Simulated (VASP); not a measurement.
VASP runs on MnAs (NiAs type) share one base input (PBE GGA, plane waves, VASP's PBE PAW potentials (set 64)) and change the settings named in each case.

**INCAR**
```
ALGO = Normal
EDIFF = 1E-6
ENCUT = 400
GGA = PE
ISIF = 2
ISMEAR = 1
ISPIN = 2
LASPH = .TRUE.
LCHARG = .FALSE.
LMAXMIX = 4
LORBIT = 10
LREAL = .FALSE.
LWAVE = .FALSE.
MAGMOM = 2*3.6 2*0.0
NELM = 100
PREC = Accurate
SIGMA = 0.1
SYSTEM = MnAs
```

### POSCAR
```
MnAs
1
    1.8104810000    -3.2532210000     0.0000000000
    1.8104810000     3.2532210000     0.0000000000
    0.0000000000     0.0000000000     5.6994760000
Mn As
2 2
Direct
  0.0000000000   0.0000000000   0.5000000000
  0.0000000000   0.0000000000   0.0000000000
  0.3333330000   0.6666670000   0.2500000000
  0.6925820000   0.3592480000   0.7500000000
```

### KPOINTS
```
Automatic mesh
0
Gamma
9 9 5
0 0 0
```

POTCAR, in this order: Mn_pv As (PBE.64 set). Program: vasp_std.

```json
[
 {"change": "base run", "E(σ→0) (eV/atom)": "-7.0460", "−TS (eV)": "0.0004", "plane waves": "1232"},
 {"change": "PREC = Low", "E(σ→0) (eV/atom)": "-7.0474", "−TS (eV)": "0.0004", "plane waves": "1232"},
 {"change": "PREC = Normal", "E(σ→0) (eV/atom)": "-7.0461", "−TS (eV)": "0.0004", "plane waves": "1232"},
 {"change": "PREC = Single", "E(σ→0) (eV/atom)": "-7.0466", "−TS (eV)": "0.0004", "plane waves": "1232"},
 {"change": "ADDGRID = .TRUE.", "E(σ→0) (eV/atom)": "-7.0460", "−TS (eV)": "0.0004", "plane waves": "1232"},
 {"change": "LASPH = .FALSE.", "E(σ→0) (eV/atom)": "-7.0428", "−TS (eV)": "0.0003", "plane waves": "1232"},
 {"change": "LREAL = Auto", "E(σ→0) (eV/atom)": "-7.0463", "−TS (eV)": "0.0004", "plane waves": "1232"}
]
```
 The moments were started parallel, and other spin orders were not tried in this run.

Left out are runs that ran out of time, are held back, or changed the cell or the kind of run, fixed moments of cells without a moment, rows past the twelfth, gaps on odd meshes, pressures of charged cells and columns that move by less than the noise.

The compound is MnAs in the NiAs type structure. The cell was not relaxed at this level, it is distorted from the ideal structure.
